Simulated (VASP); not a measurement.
# Ti5SiO12 (P1) in VASP: single point with HSE06

Aim: the single point of Ti5SiO12 with HSE06.

All numbers are computed with VASP 6.6.1; they aren't measurements. Logs are shortened: lines on timing, memory, paths and dates and some standing lists are left out, and cuts for length are marked.

## (1) The cell of the first run

The typed cell holds 72 atoms: a = 9.050 Å, b = 9.050 Å, c = 8.730 Å, α = 90.00°, β = 90.00°, γ = 90.00°.

## (2) Single point, HSE06

The input, POSCAR:

```
Ti5SiO12
1.0
    9.0496000000      0.0000000000      0.0000000000
    0.0000000000      9.0496000000      0.0000000000
    0.0000000000      0.0000000000      8.7300000000
Ti O Si
20 48 4
Direct
    0.0076760427      0.0019812890      0.0061859317
    0.2475487107      0.2404081191      0.1678030367
    0.2544501851      0.2638891654      0.4942165185
    0.9930929348      0.9810759980      0.6620949389
    0.0020081973      0.5037001582      0.0124907974
    0.2333657438      0.7541780450      0.1616042123
    0.2412168884      0.7523046579      0.4860071247
    0.9962932075      0.4958334325      0.6718192276
    0.2439840871      0.7497612283      0.8252193715
    0.4883696955      0.0004743187      0.9875395073
    0.4769800231      0.9937452960      0.3356097352
    0.7368822499      0.2498942252      0.4950854136
    0.4958579512      0.9783487413      0.6717356126
    0.7340668333      0.2537976091      0.8347241518
    0.4804422605      0.4883014223      0.9937648319
    0.7586464945      0.7466842925      0.1709814577
    0.4986110275      0.5076256739      0.3348197959
    0.7469674478      0.7585999501      0.4885297314
    0.4913049790      0.5028106823      0.6676643424
    0.7361400264      0.7464631089      0.8537836465
    0.1621496872      0.1345614011      0.0029666563
    0.3520660486      0.3322162302      0.0009382595
    0.0999757050      0.4008215618      0.1633505013
    0.3931891967      0.0810721099      0.1744618309
    0.1405117660      0.1520722971      0.3140018505
    0.3334743994      0.3397222832      0.3362701110
    0.0890858679      0.4157553978      0.5034671885
    0.3968992180      0.0997026055      0.4913002595
    0.1521025860      0.1508015116      0.6533252657
    0.3369064355      0.3619143156      0.6647124527
    0.0983272631      0.4106631138      0.8191741001
    0.4127569524      0.0886380312      0.8358385419
    0.1547646684      0.6571881747      0.9879658692
    0.3547144348      0.8629574758      0.9990252287
    0.1069010235      0.8974799264      0.1752342947
    0.4044738840      0.5938199022      0.1753153200
    0.1469035245      0.6496928150      0.3368759860
    0.3275339799      0.8398957636      0.3357036938
    0.0944480943      0.9103909136      0.4946644994
    0.4001773197      0.5712295704      0.5028261654
    0.1622067658      0.6385579322      0.6695025373
    0.3573782667      0.8456631471      0.6656441363
    0.1035640015      0.9055317928      0.8241510986
    0.4044332667      0.6090057139      0.8320594648
    0.6535004482      0.1527135412      0.0026651872
    0.8295228900      0.3466389042      0.0355640154
    0.5842337145      0.3875134341      0.1794284601
    0.8978654665      0.1014835042      0.1503890708
    0.6505605111      0.1430052035      0.3333980033
    0.8425476070      0.3509993864      0.3334211876
    0.5754215102      0.4074362718      0.5074664760
    0.8960859655      0.1034151535      0.4819610304
    0.6501886439      0.1512940905      0.6724831086
    0.8545066597      0.3364736289      0.6795546809
    0.6014781520      0.4234360848      0.8251867075
    0.9044958906      0.1041827564      0.8314486401
    0.6529007953      0.6534353857      0.0017845708
    0.8475093398      0.8407342429      0.9990608403
    0.6031262162      0.9002432354      0.1612106289
    0.9044630386      0.6106539411      0.1626332313
    0.6691492996      0.6537683629      0.3410280194
    0.8411220266      0.8394804592      0.3460566772
    0.5958649649      0.9078305427      0.5007108916
    0.9036030242      0.5988102689      0.4924360470
    0.6423806546      0.6429170919      0.6779265962
    0.8479430751      0.8394222425      0.6723692445
    0.5948540623      0.9063802443      0.8161397066
    0.9017167820      0.5994777510      0.8416945392
    0.0276473903      0.0096064242      0.3345428651
    0.2649757967      0.2360604720      0.8427647648
    0.9875616612      0.4856171193      0.3295801353
    0.7465799079      0.2366042260      0.1580872082
```

The input, INCAR.step1:

```
ALGO = Normal ; EDIFF = 1E-5
ENCUT = 520 ; GGA = PE
ISIF = 2 ; ISMEAR = -1
LASPH = True ; LREAL = Auto
LUSENCCL = False ; LWAVE = True
NBANDS = 314 ; NELM = 60
PREC = Accurate ; SIGMA = 0.05
```

The input, INCAR.step2:

```
ALGO = Normal ; EDIFF = 1E-6
ENCUT = 520 ; GGA = PE
HFSCREEN = 0.2079 ; ISIF = 2
ISMEAR = -1 ; ISTART = 1
LASPH = True ; LCHARG = True
LELF = True ; LHFCALC = True
LREAL = Auto ; LUSENCCL = False
LVHAR = True ; LWAVE = False
NBANDS = 314 ; NELM = 60
PREC = Accurate ; PRECFOCK = Fast
SIGMA = 0.05
```

The input, KPOINTS:

```
k-points
0
Gamma
  1 1 1
```

Potentials or basis: VASP PAW PBE potentials, release 64 (Ti_sv, O, Si).

Command:

```
$ cat potpaw_PBE.64/Ti_sv/POTCAR potpaw_PBE.64/O/POTCAR potpaw_PBE.64/Si/POTCAR > POTCAR
$ cp INCAR.step1 INCAR
$ mpirun -np 1 vasp_gam > vasp.out
$ cp INCAR.step2 INCAR
$ mpirun -np 1 vasp_gam > vasp.out
```

OUTCAR:

```text
EDIFF = 1E-6
   ENCUT = 520
   GGA = PE
   HFSCREEN = 0.2079
   ISIF = 2
   ISMEAR = -1
   ISTART = 1
   LASPH = True
   LHFCALC = True
   LREAL = Auto
   NELM = 60
   PREC = Accurate
   PRECFOCK = Fast

 ion  position               nearest neighbor table
   1  0.008  0.002  0.006-  48 1.84  21 1.84  35 1.97  43 2.01  56 2.01  58 2.06  69 2.87
   2  0.248  0.240  0.168-  25 1.79  26 1.89  21 1.89  22 1.93  24 1.95  23 1.97  70 2.84   3 2.86

   3  0.254  0.264  0.494-  26 1.70  30 1.89  29 1.96  28 1.97  27 2.03  25 2.14   2 2.86
   4  0.993  0.981  0.662-  66 1.84  39 1.84  43 1.86  56 2.02  29 2.11  52 2.11  69 2.89
   5  0.002  0.504  0.012-  23 1.84  60 1.85  68 1.95  33 1.97  31 2.08  46 2.12  71 2.78
   6  0.233  0.754  0.162-  35 1.73  33 1.89  38 1.91  37 1.96  34 2.05  36 2.13   7 2.83
   7  0.241  0.752  0.486-  38 1.72  37 1.81  39 1.95  41 2.03  42 2.07  40 2.19   6 2.83
   8  0.996  0.496  0.672-  31 1.76  27 1.84  54 1.93  68 1.95  41 1.98  64 2.01  71 2.99
   9  0.244  0.750  0.825-  33 1.84  41 1.85  43 1.90  44 1.93  42 1.94  34 2.09
  10  0.488  0.000  0.988-  32 1.69  34 1.74  67 1.97  24 1.98  45 2.04  59 2.05  13 2.77
  11  0.477  0.994  0.336-  24 1.78  28 1.81  38 1.94  63 1.96  49 2.07  59 2.08
  12  0.737  0.250  0.495-  49 1.88  50 1.93  53 1.95  52 1.96  51 2.04  54 2.08  72 2.95
  13  0.496  0.978  0.672-  67 1.68  42 1.74  63 1.86  32 1.90  53 2.10  28 2.12  10 2.77
  14  0.734  0.254  0.835-  53 1.86  45 1.88  54 1.89  55 1.95  56 2.05  46 2.13  72 2.83
  15  0.480  0.488  0.994-  22 1.83  44 1.91  55 1.93  36 1.97  47 2.08  57 2.16  19 2.85
  16  0.759  0.747  0.171-  60 1.81  61 1.89  62 1.90  58 1.90  57 1.95  59 1.98  18 2.78  20 2.78
[... 56 lines left out ...]
  70  0.265  0.236  0.843-  22 1.81  32 1.89  21 1.91  30 2.03  29 2.09  31 2.19   2 2.84
  71  0.988  0.486  0.330-  50 1.79  27 1.88  64 1.91  23 1.93  60 1.99  37 2.07   5 2.78   8 2.99

  72  0.747  0.237  0.158-  46 1.64  45 1.77  48 1.84  49 1.95  47 2.01  50 2.04  14 2.83  12 2.95

  LATTYP: Found a simple tetragonal cell.
 ALAT       =     9.0496000000
 C/A-ratio  =     0.9646835219

  Lattice vectors:

 A1 = (   9.0496000000,   0.0000000000,   0.0000000000)
 A2 = (   0.0000000000,   9.0496000000,   0.0000000000)
 A3 = (   0.0000000000,   0.0000000000,   8.7300000000)

Analysis of symmetry for initial positions (statically):
=====================================================================
 Subroutine PRICEL returns:
 Original cell was already a primitive cell.

 Routine SETGRP: Setting up the symmetry group for a
 simple tetragonal supercell.

 Subroutine GETGRP returns: Found  1 space group operations
 (whereof  1 operations were pure point group operations)
[... 248 lines left out ...]
   EFERMI_NEDOS =   21; number of points for ismear=-14 and -15
   IALGO  =     38    algorithm
   IMIX   =      1    mixing-type and parameters
     AMIX     =   0.40;   BMIX     =  1.00
     AMIX_MAG =   1.60;   BMIX_MAG =  1.00
  volume/ion in A,a.u.               =       9.93        67.01
  Fermi-wavevector in a.u.,A,eV,Ry     =   1.494572  2.824331 30.391945  2.233745
  Thomas-Fermi vector in A             =   2.606827
   LORBIT       =      0    0 simple, 1 ext, 2 COOP (PROOUT), +10 PAW based schemes
   GGA     = PE    functional components
   LHFCALC =     T    Hartree Fock is set to
   PRECFOCK=fast      Normal, Fast or Accurate (Low or Medium for compatibility)
   ENCUT4O =  -1.0   cutoff for four orbital integrals eV
   NKREDX  =     1    reduce k-point grid by
   NKREDY  =     1    reduce k-point grid by
   NKREDZ  =     1    reduce k-point grid by
   AEXX    =    0.2500 exact exchange contribution
   HFSCREEN=    0.2079 screening length (either q_TF or 0.3 A-1)
   HFSCREENC=   0.2079 screening length for correlation (either q_TF or 0.3 A-1)
   ENCUTFOCK=  -1.0 apply spherical cutoff to Coloumb kernel
   IVDW    =     0    specifies the selected vdW correction
   LEPSILON=     F    determine dielectric tensor
   LRPA    =     F    only Hartree local field effects (RPA)
 non-spin polarized calculation
  energy-cutoff  :      520.00
  volume of cell :      714.95
 maximum number of plane-waves:      9647
 NGX is ok and might be reduce to    70
  NGX = 36; NGY = 36; NGZ = 36

 number of electron     543.9999979 magnetization

 Free energy of the ion-electron system (eV)
  ---------------------------------------------------
  ext. energy  EPLUGINS =         0.00000000
  ---------------------------------------------------
  free energy    TOTEN  =      -759.18330075 eV

  energy without entropy =     -759.18330075  energy(sigma->0) =     -759.18330075

 E-fermi :   5.9629     XC(G=0):  -9.4620

 val. band max:        4.7086099170   @ k =   0.0000   0.0000   0.0000
 cond. band min:       7.5842509101   @ k =   0.0000   0.0000   0.0000
 fundamental gap:      2.8756409932
 Fermi energy:         5.9629404832

 k-point     1 :       0.0000    0.0000    0.0000
  band No.  band energies     occupation
      1     -57.6179      2.00000
      2     -57.6052      2.00000
      3     -57.2501      2.00000
      4     -57.2498      2.00000
      5     -57.1872      2.00000
      6     -57.1424      2.00000
[... 276 lines left out ...]
    283       8.3889      0.00000
    284       8.4335      0.00000
 [bands above 284 left out]

------------------------ aborting loop because EDIFF is reached ----------------------------------------

  FORCE on cell =-STRESS in cart. coord.  units (eV):
  Direction    XX          YY          ZZ          XY          YZ          ZX
  --------------------------------------------------------------------------------------
  -------------------------------------------------------------------------------------
  Total       37.6109050     37.2537918     45.1756321      7.7669106    -13.9498957      0.1780394
  in kB       84.2852065     83.4849239    101.2375927     17.4054750    -31.2614078      0.3989824
  external PRESSURE =      89.6692410 kB  Pullay stress =       0.0000000 kB

 VOLUME and BASIS-vectors are now :
 -----------------------------------------------------------------------------
  energy-cutoff  :      520.00
  volume of cell :      714.95
      direct lattice vectors                 reciprocal lattice vectors
     9.049600000  0.000000000  0.000000000     0.110502122  0.000000000  0.000000000
     0.000000000  9.049600000  0.000000000     0.000000000  0.110502122  0.000000000
     0.000000000  0.000000000  8.730000000     0.000000000  0.000000000  0.114547537

 POSITION                                       TOTAL-FORCE (eV/Angst)
 -----------------------------------------------------------------------------------
      0.06947      0.01793      0.05400        -4.112838      0.507756     -3.854592
      2.24022      2.17560      1.46492         1.061013      0.787174      0.689330
      2.30267      2.38809      4.31451        -2.015425     -1.116800      5.538420
      8.98709      8.87835      5.78009        -2.538630      3.046096      2.214125
      0.01817      4.55828      0.10904        -2.199281     -0.866548     -4.258497
      2.11187      6.82501      1.41080         2.787867     -3.334371     -0.734740
[... 64 lines left out ...]
      8.93704      4.39464      2.87723        -0.924618      0.727908      3.508012
      6.75625      2.14117      1.38010        -1.199959      0.104983      1.852034
 -----------------------------------------------------------------------------------
    total drift:                                0.030785      0.048639     -0.036812

  FREE ENERGIE OF THE ION-ELECTRON SYSTEM (eV)
  ---------------------------------------------------
  free  energy   TOTEN  =      -759.1833007545 eV

  energy  without entropy=     -759.1833007544  energy(sigma->0) =     -759.18330075
```

Wall time 20 min (1 × NVIDIA H100 80GB with 1 thread of Intel Xeon Platinum 8481C at 2.70GHz (Sapphire Rapids), shared host); peak memory 1.5 GiB.

What came out:

- Free energy: -759.1833 eV
- Pressure: 9.0 GPa
- Largest force: 8.592 eV/Å
- Band gap on the k mesh: 2.88 eV

Forces in eV/Å, atoms in the order of the input:
```
Ti  -4.113  0.508 -3.855
Ti   1.061  0.787  0.689
Ti  -2.015 -1.117  5.538
Ti  -2.539  3.046  2.214
Ti  -2.199 -0.867 -4.258
Ti   2.788 -3.334 -0.735
Ti  -1.011 -3.115  3.647
Ti  -2.401  0.749 -0.426
Ti   0.368 -0.490 -1.639
Ti   4.710 -1.889  6.139
Ti   3.925  0.193  0.172
Ti   0.490 -0.692  0.773
Ti   1.058  2.955 -5.022
Ti   2.082  0.009 -1.470
Ti   3.024  2.149  0.948
Ti  -2.894  2.972 -0.194
Ti   2.142 -0.976 -0.352
Ti   0.052 -1.671  5.941
Ti   1.935  1.587  0.169
Ti   1.311 -1.090 -4.501
O    1.901  2.270 -2.669
O   -1.805 -1.562 -3.098
O   -0.690  0.695  2.464
O   -1.072  2.100 -1.453
O   -1.065 -1.641  1.601
O    1.606  1.587 -3.615
O    0.497 -1.509 -4.513
O   -0.397  0.083  0.205
O    1.327  0.416  2.781
O   -1.282 -3.606  3.040
O    2.267 -2.869  4.003
O   -5.273  6.180 -2.795
O   -0.306 -0.426  2.139
O   -2.821 -3.079  0.535
O   -3.367  3.307  2.203
O   -1.500  1.165 -1.960
O   -1.002 -1.130 -1.374
O    2.579  1.421 -1.403
O    0.684 -0.144 -3.603
O   -3.932  5.010 -2.285
O    0.424  2.454 -0.220
O   -2.775 -1.821 -0.842
O    0.069 -0.234  0.821
O   -0.901 -0.453  2.592
O   -0.411  0.099  1.918
O    1.295  1.036 -1.648
O    0.789 -0.552 -1.054
O    0.472 -0.588  2.038
O    0.828  1.603 -2.057
O    1.228  0.971 -1.426
O    3.794 -3.559 -1.498
O    2.559 -2.118 -1.016
O   -0.302  0.701 -0.308
O   -1.030  0.583 -0.863
O    0.008 -2.716  3.205
O    0.924 -1.508  1.283
O   -1.807 -1.761  1.979
O    1.661  1.514  0.676
O   -0.587 -0.112  0.516
O    2.939 -3.068  2.124
O   -3.611 -2.999 -1.953
O    4.173  3.906 -3.397
O   -0.419 -0.498 -0.549
O    0.625 -1.150 -1.698
O    0.962  1.802 -0.665
O    0.745  0.867 -0.326
O    2.007 -1.553  3.925
O    0.061 -0.455  0.671
Si  -3.796  0.511  1.945
Si  -1.921  0.281 -3.511
Si  -0.925  0.728  3.508
Si  -1.200  0.105  1.852
```

Stress tensor (GPa, compression positive):
```
 8.43  1.74  0.04
 1.74  8.35 -3.13
 0.04 -3.13 10.12
```

Levels at points of the mesh, in eV from the valence-band top:
| k point | band 270 | band 271 | band 272 | band 273 | band 274 | band 275 |
| --- | --- | --- | --- | --- | --- | --- |
| (0.00, 0.00, 0.00) | -0.44 | -0.31 | 0.00 | 2.88 | 2.92 | 3.10 |

Caveat: the k points lie up to 0.72 Å⁻¹ apart; the PAW data sets were made with another functional, which shifts forces and pressure a little. A k mesh can miss the band edges.
